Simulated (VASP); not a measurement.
Input:

```
CELL_PARAMETERS angstrom
      0.00000     3.77241     3.77241
      3.77241     0.00000     3.77241
      3.77241     3.77241     0.00000
ATOMIC_POSITIONS crystal
  K  0.25000 0.25000 0.25000
  K  0.75000 0.75000 0.75000
  S  0.00000 0.00000 0.00000
```

The numbers are results of MS2 meta-GGA, VASP's PBE PAW potentials (set 64) (plane waves; VASP), not measurements. Numerical set-up: 520 eV cut-off, 5×5×5 Γ-centred mesh, Gaussian smearing of 0.050 eV, potentials K_sv S.

Give the stress tensor in GPa (positive for a compressed cell).

```
-1.00   0.00   0.00
 0.00  -1.00   0.00
 0.00   0.00  -1.00
```
The pressure is its mean diagonal, -1.00 GPa.

The compound is K2S in the antifluorite structure. This cell is one point of a volume scan, at 1.06 of the reference volume.
